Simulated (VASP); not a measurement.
OSZICAR of a VASP run on Mo:

OSZICAR:
```
       N       E                     dE             d eps       ncg     rms          rms(c)
DAV:   1    -0.168526787017E+03   -0.16853E+03   -0.13516E-03  2784   0.170E-01    0.111E-01
DAV:   2    -0.168527790726E+03   -0.10037E-02   -0.97894E-03  2744   0.494E-01    0.227E-01
DAV:   3    -0.168526438672E+03    0.13521E-02   -0.39518E-03  2848   0.344E-01    0.366E-02
DAV:   4    -0.168526429408E+03    0.92646E-05   -0.19667E-04  2714   0.481E-02    0.118E-02
DAV:   5    -0.168526430580E+03   -0.11721E-05   -0.27746E-05  2376   0.185E-02    0.745E-03
DAV:   6    -0.168526430018E+03    0.56187E-06   -0.48528E-06  2152   0.931E-03
   1 F= -.16852643E+03 E0= -.16852819E+03  d E =0.526557E-02
```

### Question
Which electronic solver shows in the log?

### Answer
It is blocked Davidson (ALGO = Normal, or the opening steps of other solvers). The INCAR had ALGO = Normal.

### Question
Can the final energy be trusted as converged?

### Answer
The calculation finished and met its thresholds. It stopped with EDIFF = 1E-6, NELM = 100 (PBE GGA, plane waves, VASP's PBE PAW potentials (set 64)). This is a static run with the atoms held fixed. Forces of up to 0.17 eV/Å remain, so the energy is converged for this geometry, but the geometry is not fully relaxed.

The cell is a thin slab with vacuum, built from Mo (bcc): (111) face.
